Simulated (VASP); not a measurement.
KRuO2:

```
CELL_PARAMETERS angstrom
4.42847 0.00000 0.00000
-2.21423 3.83517 0.00000
0.00000 0.00000 4.60594
ATOMIC_POSITIONS crystal
K 0.66667 0.33333 0.50000
Ru 0.00000 0.00000 0.50000
O 0.33333 0.66667 0.00000
O 0.33333 0.66667 0.50000
```

The cell was built by a generator and needn't be a form met in nature.

- Program: VASP 6.6.1
- Task: relaxation of cell and atoms
- Functional: PBE
- Potentials or basis: VASP PAW PBE potentials, release 64 (K_sv, Ru_pv, O)
- Cutoff: 520 eV
- k mesh: 4 × 4 × 4
- Occupations: gaussian, width 0.15 eV
- Spin: no spin polarisation

At the start: pressure -5.4 GPa; volume 19.56 Å³/atom.

How do energy, volume and symmetry change on relaxing?

Over 11 steps the energy falls by 187.7 meV/atom and the volume is 15.96 Å³/atom (-18.4 %); space group P-6m2 (No. 187, to 0.05 Å).

Step by step:
```
step  energy change (eV)  largest force (eV/Å)  pressure (GPa)  volume (Å³)
   1              0.0000                0.0000           -5.40        78.23
   2             -0.4312                0.0000           -3.85        70.90
   3              0.4580                0.0000           25.04        50.59
   4             -0.6586                0.0000           -0.96        65.86
   5             -0.7266                0.0000            1.20        62.59
   6             -0.7278                0.0000            2.47        61.42
   7             -0.7292                0.0000            2.05        61.96
   8             -0.7481                0.0000            0.20        63.30
   9             -0.7497                0.0000            0.58        62.98
  10             -0.7498                0.0000            0.80        63.00
  11             -0.7507                0.0000           -0.22        63.83
```

Final structure:
```
K Ru O
1.0
     4.38603    0.00000    0.00000
    -2.19302    3.79842    0.00000
     0.00000    0.00000    3.83124
K Ru O
1 1 2
Direct
  0.66667 0.33333 0.50000
  0.00000 0.00000 0.50000
  0.33333 0.66667 0.00000
  0.33333 0.66667 0.50000
```

Caveat: the k mesh is coarse (spacing up to 0.41 Å⁻¹), so the values aren't converged; the volume moved by over 15 % at a fixed basis, so the end points are rough; an odd number of electrons without spin polarisation forces a metal; a magnetic or distorted state may lie lower; the relaxation stopped at a loose force limit of 0.08 eV/Å, so its end isn't a converged minimum.

Time and hardware: the PBE cell relaxation behind this (4 atoms in its input) took 83 s on one MPI rank of Intel Xeon Platinum 8488C (Sapphire Rapids). Launch command: `mpirun -np 1 vasp_std > vasp.out`. The host was shared with other jobs.
